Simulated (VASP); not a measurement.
Level of theory: r2SCAN meta-GGA, VASP's PBE PAW potentials (set 64) (plane waves; VASP).

A VASP calculation is set up with these files.

**KPOINTS**
```
K-points
0
G
10 10 10
```

INCAR:
```
# general
SYSTEM  = Eu
PREC    = Accurate
ENCUT   = 400
LREAL   = F
LASPH   = T

# electronic loop
EDIFF   = 1E-6
NELM    = 100
ALGO    = Normal
LMAXMIX = 6
LMIXTAU = T

# smearing
ISMEAR  = 1
SIGMA   = 0.1

# functional
METAGGA = R2SCAN

# ions
IBRION  = 2
NSW     = 60
ISIF    = 3
EDIFFG  = -0.01

# output
LWAVE   = F
LCHARG  = F
```

POSCAR:
```
Eu
1.0
 -2.2278503603   2.2278503603   2.2278503603
  2.2278503603  -2.2278503603   2.2278503603
  2.2278503603   2.2278503603  -2.2278503603
Eu
1
Cartesian
  0.0000000000   0.0000000000   0.0000000000
```

POTCAR, in this order: Eu_2 (PBE.64 set). Program: vasp_std.

Output

**OSZICAR**
```
       N       E                     dE             d eps       ncg     rms          rms(c)
DAV:   1    -0.187484281181E+02   -0.18748E+02   -0.35837E+03   776   0.708E+02
DAV:   2    -0.274735472902E+02   -0.87251E+01   -0.86177E+01  1072   0.979E+01
DAV:   3    -0.276079235722E+02   -0.13438E+00   -0.12184E+00  1032   0.824E+00
DAV:   4    -0.276101232817E+02   -0.21997E-02   -0.21669E-02  1200   0.128E+00
DAV:   5    -0.276101274748E+02   -0.41931E-05   -0.41930E-05  1056   0.430E-02    0.819E+00
DAV:   6    -0.270201400402E+02    0.58999E+00   -0.36486E-01  1008   0.647E+00    0.439E+00
DAV:   7    -0.271970729738E+02   -0.17693E+00   -0.10614E-01  1120   0.355E+00    0.676E-01
DAV:   8    -0.270648889427E+02    0.13218E+00   -0.60742E-02  1136   0.280E+00    0.779E-02
DAV:   9    -0.271744262649E+02   -0.10954E+00   -0.26145E-02   752   0.158E+00    0.102E-01
DAV:  10    -0.271744770641E+02   -0.50799E-04   -0.40793E-04  1368   0.210E-01    0.102E-01
DAV:  11    -0.271722129711E+02    0.22641E-02   -0.15211E-05   848   0.411E-02    0.101E-01
DAV:  12    -0.271765740515E+02   -0.43611E-02   -0.48437E-04   880   0.207E-01    0.133E-01
DAV:  13    -0.271478125553E+02    0.28761E-01   -0.58507E-03   752   0.681E-01    0.116E-01
DAV:  14    -0.271479135280E+02   -0.10097E-03   -0.23358E-04  1320   0.158E-01    0.137E-01
DAV:  15    -0.271466567877E+02    0.12567E-02   -0.39072E-04   752   0.181E-01    0.145E-01
DAV:  16    -0.271466219414E+02    0.34846E-04   -0.22207E-05  1432   0.549E-02    0.139E-01
DAV:  17    -0.271465327401E+02    0.89201E-04   -0.11627E-05   992   0.352E-02    0.131E-01
DAV:  18    -0.271465346212E+02   -0.18811E-05   -0.15908E-07   608   0.445E-03    0.131E-01
DAV:  19    -0.271465242454E+02    0.10376E-04   -0.10619E-06   768   0.100E-02    0.130E-01
DAV:  20    -0.271465150105E+02    0.92349E-05   -0.17510E-06  1080   0.150E-02    0.128E-01
DAV:  21    -0.271465106245E+02    0.43860E-05   -0.12592E-06   752   0.113E-02    0.128E-01
DAV:  22    -0.271464849698E+02    0.25655E-04   -0.55363E-06  1096   0.278E-02    0.123E-01
DAV:  23    -0.271464520506E+02    0.32919E-04   -0.22712E-05  1136   0.500E-02    0.994E-02
DAV:  24    -0.271463734342E+02    0.78616E-04   -0.81139E-05  1240   0.750E-02    0.612E-02
DAV:  25    -0.271463511950E+02    0.22239E-04   -0.33461E-05  1256   0.547E-02    0.371E-02
DAV:  26    -0.271463286741E+02    0.22521E-04   -0.24182E-05  1232   0.446E-02    0.175E-02
DAV:  27    -0.271463285072E+02    0.16698E-06   -0.88486E-06  1232   0.313E-02
   1 F= -.27146329E+02 E0= -.27146200E+02  d E =-.271463E+02
       N       E                     dE             d eps       ncg     rms          rms(c)
DAV:   1    -0.271464761717E+02   -0.14750E-03   -0.32209E-03   824   0.589E-01    0.520E-02
DAV:   2    -0.271463610397E+02    0.11513E-03   -0.11682E-04  1128   0.115E-01    0.282E-02
DAV:   3    -0.271463140823E+02    0.46957E-04   -0.13899E-04  1168   0.113E-01    0.143E-02
DAV:   4    -0.271463206375E+02   -0.65551E-05   -0.18504E-06   784   0.147E-02    0.118E-02
DAV:   5    -0.271463197857E+02    0.85179E-06   -0.45044E-06   952   0.235E-02
   2 F= -.27146320E+02 E0= -.27146176E+02  d E =0.872149E-05
```

### OUTCAR
```
------------------------ aborting loop because EDIFF is reached ----------------------------------------
  FORCE on cell =-STRESS in cart. coord.  units (eV):
  Direction    XX          YY          ZZ          XY          YZ          ZX
  --------------------------------------------------------------------------------------
  Total       -0.0024568     -0.0024568     -0.0024568      0.0000000      0.0000000     -0.0000000
  in kB       -0.0892001     -0.0892001     -0.0892001      0.0000000      0.0000000     -0.0000000
  external PRESSURE =      -0.0892001 kB  Pullay stress =       0.0000000 kB
  volume of cell :       44.13
      direct lattice vectors                 reciprocal lattice vectors
    -2.226123663  2.226123663  2.226123663     0.000000000  0.224605671  0.224605671
     2.226123663 -2.226123663  2.226123663     0.224605671  0.000000000  0.224605671
     2.226123663  2.226123663 -2.226123663     0.224605671  0.224605671  0.000000000
 POSITION                                       TOTAL-FORCE (eV/Angst)
 -----------------------------------------------------------------------------------
     -0.00000      0.00000      0.00000         0.000000      0.000000      0.000000
 -----------------------------------------------------------------------------------
    total drift:                                0.000000      0.000000      0.000000
  FREE ENERGIE OF THE ION-ELECTRON SYSTEM (eV)
  ---------------------------------------------------
  free  energy   TOTEN  =       -27.1463197857 eV

  energy  without entropy=      -27.1458870677  energy(sigma->0) =      -27.14617555

 reached required accuracy - stopping structural energy minimisation
```
(Selected blocks of OUTCAR.)

**CONTCAR**
```
Eu
   1.00000000000000
    -2.2261236628312746    2.2261236628312746    2.2261236628312746
     2.2261236628312746   -2.2261236628312746    2.2261236628312746
     2.2261236628312746    2.2261236628312746   -2.2261236628312746
  Eu
     1
Direct
     0.0000000000000000    0.0000000000000000    0.0000000000000000
```

OUTCAR:
```
 val. band max:        1.7550341476   @ k =   0.3000   0.3000   0.0000

 cond. band min:       1.7791503132   @ k =  -0.4000  -0.4000   0.1000


 Fermi energy:         1.7599693262

 k-point     1 :       0.0000    0.0000    0.0000
  band No.  band energies     occupation
      1     -17.6646      2.00000
      2     -17.6646      2.00000
      3     -17.6646      2.00000
      4      -2.2335      2.00000
      5       4.6151      0.00000
      6       4.6151      0.00000
      7       4.6151      0.00000
      8       6.2692      0.00000

 k-point     2 :       0.1000    0.0000    0.0000
  band No.  band energies     occupation
      1     -17.7100      2.00000
      2     -17.6783      2.00000
      3     -17.6649      2.00000
      4      -2.0003      2.00000
      5       4.4112      0.00000
      6       4.4677      0.00000
      7       4.8465      0.00000
      8       5.9878      0.00000

 k-point     3 :       0.2000    0.0000    0.0000
  band No.  band energies     occupation
      1     -17.8263      2.00000
      2     -17.7139      2.00000
      3     -17.6659      2.00000
      4      -1.3519      2.00000
      5       3.8603      0.00000
      6       3.9571      0.00000
      7       5.5240      0.00000
      8       5.8932      0.00000

 k-point     4 :       0.3000    0.0000    0.0000
  band No.  band energies     occupation
      1     -17.9648      2.00000
      2     -17.7575      2.00000
      3     -17.6671      2.00000
      4      -0.4555      2.00000
      5       3.1539     -0.00000
      6       3.4998     -0.00000
      7       6.1369      0.00000
      8       6.4571      0.00000

 k-point     5 :       0.4000    0.0000    0.0000
  band No.  band energies     occupation
      1     -18.0730      2.00000
      2     -17.7923      2.00000
      3     -17.6681      2.00000
      4       0.3458      2.00000
      5       2.8005     -0.00000
      6       3.1844     -0.00000
      7       6.2875      0.00000
...
```

The 4f electrons are frozen in the core of the lanthanide potential, so the 4f levels and their magnetism are missing. Eu is a metal: the band edges printed above are only the mesh's levels nearest the Fermi energy, and their distance is no gap.

The solid is elemental Eu in the bcc structure, run without spin polarisation. This run relaxes it. Symmetry was kept, so distortions that lower it aren't found. The start is the result of an earlier pass.
